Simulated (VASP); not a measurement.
All values below come from PBE GGA with D3 dispersion (Becke-Johnson damping), VASP's PBE PAW potentials (set 64) (plane waves; VASP).

Input for VASP

**POSCAR**
```
MoTe2 slab of MoTe2/Bi
1.0
  9.3130440000   0.0000000000   0.0000000000
 -4.6565220000   8.0653330000   0.0000000000
  0.0000000000   0.0000000000  18.6016800000
Te Mo
14 7
direct
  0.1904760000   0.2380950000   0.5971574840
  0.1904760000   0.2380950000   0.4028425160
  0.3333330000   0.6666670000   0.5971574840
  0.3333330000   0.6666670000   0.4028425160
  0.4761900000   0.0952380000   0.5971574840
  0.4761900000   0.0952380000   0.4028425160
  0.6190480000   0.5238100000   0.5971574840
  0.6190480000   0.5238100000   0.4028425160
  0.7619050000   0.9523810000   0.5971574840
  0.7619050000   0.9523810000   0.4028425160
  0.9047620000   0.3809520000   0.5971574840
  0.9047620000   0.3809520000   0.4028425160
  0.0476190000   0.8095240000   0.5971574840
  0.0476190000   0.8095240000   0.4028425160
  0.2380950000   0.0476190000   0.5000000000
  0.3809520000   0.4761900000   0.5000000000
  0.5238100000   0.9047620000   0.5000000000
  0.6666670000   0.3333330000   0.5000000000
  0.8095240000   0.7619050000   0.5000000000
  0.9523810000   0.1904760000   0.5000000000
  0.0952380000   0.6190480000   0.5000000000
```

KPOINTS:
```
Automatic mesh
0
G
 3 3 1
0 0 0
```

**INCAR**
```
SYSTEM = MoTe2 slab of MoTe2/Bi
PREC = Normal
ENCUT = 350
EDIFF = 1E-6
NELM = 100
ALGO = Normal
LREAL = Auto
LASPH = .TRUE.
ISMEAR = 0
SIGMA = 0.05
GGA = PE
IVDW = 12
LMAXMIX = 4
LWAVE = .FALSE.
LCHARG = .FALSE.
NELMIN = 4
LDIPOL = .TRUE.
IDIPOL = 3
DIPOL = 0.5 0.5 0.5
SYMPREC = 1E-4
LVHAR = .TRUE.
LORBIT = 11
```

POTCAR, in this order: Te Mo (PBE.64 set). Program: vasp_std. Read from the step before: WAVECAR.

What VASP printed:

### OSZICAR
```
       N       E                     dE             d eps       ncg     rms          rms(c)
DAV:   1    -0.126191642414E+03   -0.12619E+03   -0.20764E-03   598   0.107E-01    0.144E-01
DAV:   2    -0.126191538410E+03    0.10400E-03   -0.50909E-03   574   0.168E-01    0.155E-01
DAV:   3    -0.126191362771E+03    0.17564E-03   -0.82783E-04   622   0.714E-02    0.244E-02
DAV:   4    -0.126191361551E+03    0.12192E-05   -0.56531E-05   649   0.183E-02    0.949E-03
DAV:   5    -0.126191360398E+03    0.11536E-05   -0.42691E-06   392   0.572E-03    0.100E-02
DAV:   6    -0.126191360511E+03   -0.11324E-06   -0.15300E-06   267   0.312E-03
   1 F= -.13456618E+03 E0= -.13456618E+03  d E =-.365873E-14
```

**OUTCAR**
```
------------------------ aborting loop because EDIFF is reached ----------------------------------------
 Edisp (eV)   -8.37482
  FORCE on cell =-STRESS in cart. coord.  units (eV):
  Direction    XX          YY          ZZ          XY          YZ          ZX
  --------------------------------------------------------------------------------------
  Total      -3.41772    -3.41772    -0.58310     0.00000    -0.00000     0.00000
  in kB      -3.91905    -3.91905    -0.66863     0.00000    -0.00000     0.00000
  external pressure =       -2.84 kB  Pullay stress =        0.00 kB
  volume of cell :     1397.22
      direct lattice vectors                 reciprocal lattice vectors
     9.313044000  0.000000000  0.000000000     0.107376278  0.061993721  0.000000000
    -4.656522000  8.065333000  0.000000000     0.000000000  0.123987441  0.000000000
     0.000000000  0.000000000 18.601680000     0.000000000  0.000000000  0.053758585
 POSITION                                       TOTAL-FORCE (eV/Angst)
 -----------------------------------------------------------------------------------
      0.66522      1.92032     11.10813         0.000000      0.000000      0.010973
      0.66522      1.92032      7.49355         0.000000      0.000000     -0.010973
     -0.00000      5.37689     11.10813        -0.000000     -0.000000      0.010973
     -0.00000      5.37689      7.49355         0.000000      0.000000     -0.010973
      3.99130      0.76813     11.10813        -0.000000      0.000000      0.010973
      3.99130      0.76813      7.49355        -0.000000     -0.000000     -0.010973
      3.32609      4.22470     11.10813         0.000000      0.000000      0.010973
      3.32609      4.22470      7.49355         0.000000     -0.000000     -0.010973
      2.66087      7.68127     11.10813         0.000000      0.000000      0.010973
      2.66087      7.68127      7.49355        -0.000000      0.000000     -0.010973
      6.65218      3.07250     11.10813         0.000000      0.000000      0.010973
      6.65218      3.07250      7.49355         0.000000     -0.000000     -0.010973
     -3.32609      6.52908     11.10813         0.000000      0.000000      0.010973
     -3.32609      6.52908      7.49355         0.000000     -0.000000     -0.010973
      1.99565      0.38406      9.30084        -0.000000     -0.000000      0.000000
      1.33043      3.84063      9.30084        -0.000000      0.000000     -0.000000
      0.66522      7.29721      9.30084        -0.000000     -0.000000      0.000000
      4.65653      2.68844      9.30084        -0.000000      0.000000      0.000000
      3.99131      6.14502      9.30084        -0.000000     -0.000000      0.000000
      7.98261      1.53625      9.30084        -0.000000     -0.000000     -0.000000
     -1.99565      4.99283      9.30084        -0.000000     -0.000000     -0.000000
 -----------------------------------------------------------------------------------
    total drift:                                0.002501     -0.001414     -0.000001
  FREE ENERGIE OF THE ION-ELECTRON SYSTEM (eV)
  ---------------------------------------------------
  free  energy   TOTEN  =      -134.5661849138 eV

  energy  without entropy=     -134.5661849138  energy(sigma->0) =     -134.56618491

 total charge

# of ion       s       p       d       tot
------------------------------------------
    1        1.384   1.980   0.061   3.424
    2        1.384   1.980   0.061   3.424
    3        1.384   1.980   0.061   3.424
    4        1.384   1.980   0.061   3.424
    5        1.384   1.980   0.061   3.424
    6        1.384   1.980   0.061   3.424
    7        1.384   1.980   0.061   3.424
    8        1.384   1.980   0.061   3.424
    9        1.384   1.980   0.061   3.424
   10        1.384   1.980   0.061   3.424
   11        1.384   1.980   0.061   3.424
   12        1.384   1.980   0.061   3.424
   13        1.384   1.980   0.061   3.424
   14        1.384   1.980   0.061   3.424
   15        0.359   0.440   4.380   5.179
   16        0.359   0.440   4.380   5.179
   17        0.359   0.440   4.380   5.179
   18        0.359   0.440   4.380   5.179
   19        0.359   0.440   4.380   5.179
   20        0.359   0.440   4.380   5.179
   21        0.359   0.440   4.380   5.179
--------------------------------------------------
tot         21.890  30.796  31.507  84.193
```
(Selected blocks of OUTCAR.)

The cell is a thin slab with vacuum, built from MoTe2 (2H layered).
